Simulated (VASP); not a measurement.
These are MS2 meta-GGA, VASP's PBE PAW potentials (set 64) (plane waves; VASP) values and carry that method's errors.

A VASP calculation is set up with these files.

**POSCAR**
```
BN
1.0
  0.0000000000   1.8075000000   1.8075000000
  1.8075000000   0.0000000000   1.8075000000
  1.8075000000   1.8075000000   0.0000000000
B N
1 1
Cartesian
  0.0000000000   0.0000000000   0.0000000000
  0.9037500000   0.9037500000   0.9037500000
```

**INCAR**
```
SYSTEM = BN
PREC = Accurate
ENCUT = 520
EDIFF = 1E-6
NELM = 100
ALGO = Normal
LREAL = .FALSE.
LASPH = .TRUE.
ISMEAR = 0
SIGMA = 0.05
METAGGA = MS2
LMIXTAU = .TRUE.
LWAVE = .FALSE.
LCHARG = .FALSE.
IBRION = 2
ISIF = 3
NSW = 60
EDIFFG = -0.01
```

**KPOINTS**
```
Automatic mesh
0
Gamma
11 11 11
0 0 0
```

POTCAR, in this order: B N (PBE.64 set). Program: vasp_std.

What VASP printed:

OSZICAR:
```
       N       E                     dE             d eps       ncg     rms          rms(c)
DAV:   1    -0.768032124401E+01   -0.76803E+01   -0.51720E+03   936   0.971E+02
DAV:   2    -0.346399329989E+02   -0.26960E+02   -0.26675E+02  1216   0.166E+02
DAV:   3    -0.348330413011E+02   -0.19311E+00   -0.19311E+00  1040   0.175E+01
DAV:   4    -0.348332048676E+02   -0.16357E-03   -0.16357E-03  1272   0.453E-01
DAV:   5    -0.348332048987E+02   -0.31082E-07   -0.31082E-07  1016   0.439E-03    0.633E+00
DAV:   6    -0.197582436853E+02    0.15075E+02   -0.54795E+00  1016   0.180E+01    0.307E+00
DAV:   7    -0.210885925402E+02   -0.13303E+01   -0.13907E+00   896   0.124E+01    0.257E+00
DAV:   8    -0.211556736879E+02   -0.67081E-01   -0.89788E-01  1192   0.890E+00    0.111E+00
DAV:   9    -0.211168564477E+02    0.38817E-01   -0.17075E-01   920   0.517E+00    0.458E-01
DAV:  10    -0.211680474021E+02   -0.51191E-01   -0.21689E-01   896   0.615E+00    0.370E-01
DAV:  11    -0.211955227367E+02   -0.27475E-01   -0.14655E-02   896   0.164E+00    0.263E-01
DAV:  12    -0.212078170841E+02   -0.12294E-01   -0.16178E-02   896   0.142E+00    0.692E-02
DAV:  13    -0.212083537022E+02   -0.53662E-03   -0.10636E-03  1248   0.358E-01    0.248E-02
DAV:  14    -0.212081231859E+02    0.23052E-03   -0.11964E-04   896   0.152E-01    0.742E-03
DAV:  15    -0.212081921254E+02   -0.68940E-04   -0.74717E-06   928   0.332E-02    0.587E-03
DAV:  16    -0.212081896507E+02    0.24746E-05   -0.51832E-06   896   0.315E-02    0.209E-03
DAV:  17    -0.212081949450E+02   -0.52943E-05   -0.68311E-07   704   0.119E-02    0.990E-04
DAV:  18    -0.212081925078E+02    0.24372E-05   -0.10954E-07   448   0.366E-03    0.469E-04
DAV:  19    -0.212081929992E+02   -0.49139E-06   -0.28986E-08   448   0.194E-03
   1 F= -.21208193E+02 E0= -.21208193E+02  d E =-.212082E+02
       N       E                     dE             d eps       ncg     rms          rms(c)
DAV:   1    -0.212061698899E+02    0.20226E-02   -0.15851E-01  1048   0.432E+00    0.489E-01
DAV:   2    -0.212076035106E+02   -0.14336E-02   -0.15382E-02   944   0.141E+00    0.171E-01
DAV:   3    -0.212075576578E+02    0.45853E-04   -0.17768E-03   896   0.533E-01    0.621E-02
DAV:   4    -0.212076499549E+02   -0.92297E-04   -0.93625E-04   896   0.479E-01    0.233E-02
DAV:   5    -0.212076245322E+02    0.25423E-04   -0.61470E-04   896   0.397E-01    0.189E-02
DAV:   6    -0.212079483271E+02   -0.32379E-03   -0.87658E-05   960   0.138E-01    0.420E-03
DAV:   7    -0.212079152576E+02    0.33069E-04   -0.10677E-05   912   0.524E-02    0.390E-03
DAV:   8    -0.212079098806E+02    0.53770E-05   -0.48184E-07   712   0.108E-02    0.293E-04
DAV:   9    -0.212079068338E+02    0.30468E-05   -0.44469E-08   448   0.349E-03    0.201E-04
DAV:  10    -0.212079072137E+02   -0.37991E-06   -0.64053E-09   448   0.115E-03
   2 F= -.21207907E+02 E0= -.21207907E+02  d E =0.285785E-03
       N       E                     dE             d eps       ncg     rms          rms(c)
DAV:   1    -0.212086364800E+02   -0.72965E-03   -0.43314E-02  1040   0.225E+00    0.258E-01
DAV:   2    -0.212091656483E+02   -0.52917E-03   -0.40977E-03   936   0.738E-01    0.894E-02
DAV:   3    -0.212093212109E+02   -0.15556E-03   -0.55620E-04   896   0.293E-01    0.326E-02
DAV:   4    -0.212089777823E+02    0.34343E-03   -0.38499E-04   896   0.301E-01    0.118E-02
DAV:   5    -0.212093370723E+02   -0.35929E-03   -0.23997E-04   896   0.243E-01    0.101E-02
DAV:   6    -0.212092575611E+02    0.79511E-04   -0.21052E-05   976   0.657E-02    0.182E-03
DAV:   7    -0.212092906029E+02   -0.33042E-04   -0.33744E-06   912   0.291E-02    0.183E-03
DAV:   8    -0.212092941060E+02   -0.35031E-05   -0.14472E-07   448   0.568E-03    0.200E-04
DAV:   9    -0.212092949768E+02   -0.87076E-06   -0.98807E-09   448   0.172E-03
   3 F= -.21209295E+02 E0= -.21209295E+02  d E =-.110198E-02
```

OUTCAR:
```
------------------------ aborting loop because EDIFF is reached ----------------------------------------
  FORCE on cell =-STRESS in cart. coord.  units (eV):
  Direction    XX          YY          ZZ          XY          YZ          ZX
  --------------------------------------------------------------------------------------
  Total        0.0001028      0.0001028      0.0001028      0.0000000      0.0000000      0.0000000
  in kB        0.0140706      0.0140706      0.0140706      0.0000000      0.0000000      0.0000000
  external PRESSURE =       0.0140706 kB  Pullay stress =       0.0000000 kB
  volume of cell :       11.71
      direct lattice vectors                 reciprocal lattice vectors
     0.000000000  1.802285315  1.802285315    -0.277425553  0.277425553  0.277425553
     1.802285315  0.000000000  1.802285315     0.277425553 -0.277425553  0.277425553
     1.802285315  1.802285315  0.000000000     0.277425553  0.277425553 -0.277425553
  FREE ENERGIE OF THE ION-ELECTRON SYSTEM (eV)
  ---------------------------------------------------
  free  energy   TOTEN  =       -21.2092949768 eV

  energy  without entropy=      -21.2092949768  energy(sigma->0) =      -21.20929498

 reached required accuracy - stopping structural energy minimisation
```
(Selected blocks of OUTCAR.)

CONTCAR:
```
BN
   1.00000000000000
     0.0000000000000000    1.8022853152999678    1.8022853152999678
     1.8022853152999678    0.0000000000000000    1.8022853152999678
     1.8022853152999678    1.8022853152999678    0.0000000000000000
  B               N
     1     1
Direct
     0.0000000000000000    0.0000000000000000    0.0000000000000000
     0.2500000000000000    0.2500000000000000    0.2500000000000000
```

OUTCAR:
```
 val. band max:        7.2610747456   @ k =   0.0000   0.0000   0.0000

 cond. band min:      12.3130051604   @ k =   0.4545   0.4545   0.0000


 Fermi energy:         7.4972765075

 k-point     1 :       0.0000    0.0000    0.0000
  band No.  band energies     occupation
      1     -13.9399      2.00000
      2       7.2611      2.00000
      3       7.2611      2.00000
      4       7.2611      2.00000
      5      17.0551      0.00000
      6      17.0551      0.00000
      7      17.0551      0.00000
      8      18.4426      0.00000

 k-point     2 :       0.0909    0.0000    0.0000
  band No.  band energies     occupation
      1     -13.7344      2.00000
      2       6.1683      2.00000
      3       7.0479      2.00000
      4       7.0479      2.00000
      5      17.2056      0.00000
      6      17.3892      0.00000
      7      17.3892      0.00000
      8      19.2267      0.00000

 k-point     3 :       0.1818    0.0000    0.0000
  band No.  band energies     occupation
      1     -13.1282      2.00000
      2       3.7144      2.00000
      3       6.5427      2.00000
      4       6.5427      2.00000
      5      17.4908      0.00000
      6      18.1303      0.00000
      7      18.1303      0.00000
      8      20.8457      0.00000

 k-point     4 :       0.2727    0.0000    0.0000
  band No.  band energies     occupation
      1     -12.1625      2.00000
      2       0.9247      2.00000
      3       5.9864      2.00000
      4       5.9864      2.00000
      5      17.8171      0.00000
      6      18.7503      0.00000
      7      18.7503      0.00000
      8      22.2595      0.00000

 k-point     5 :       0.3636    0.0000    0.0000
  band No.  band energies     occupation
      1     -10.9584      2.00000
      2      -1.6387      2.00000
      3       5.5480      2.00000
      4       5.5480      2.00000
      5      18.0968      0.00000
      6      18.9773      0.00000
      7      18.9773      0.00000
...
```

The compound is BN in the zinc blende structure. This run relaxes it. The 11 × 11 × 11 mesh misses the X point (0.5, 0.5, 0), where the conduction band has its minimum, so the printed band minimum is the lowest on the mesh only, and a gap read from it is somewhat too wide. Symmetry was kept, so distortions that lower it aren't found.
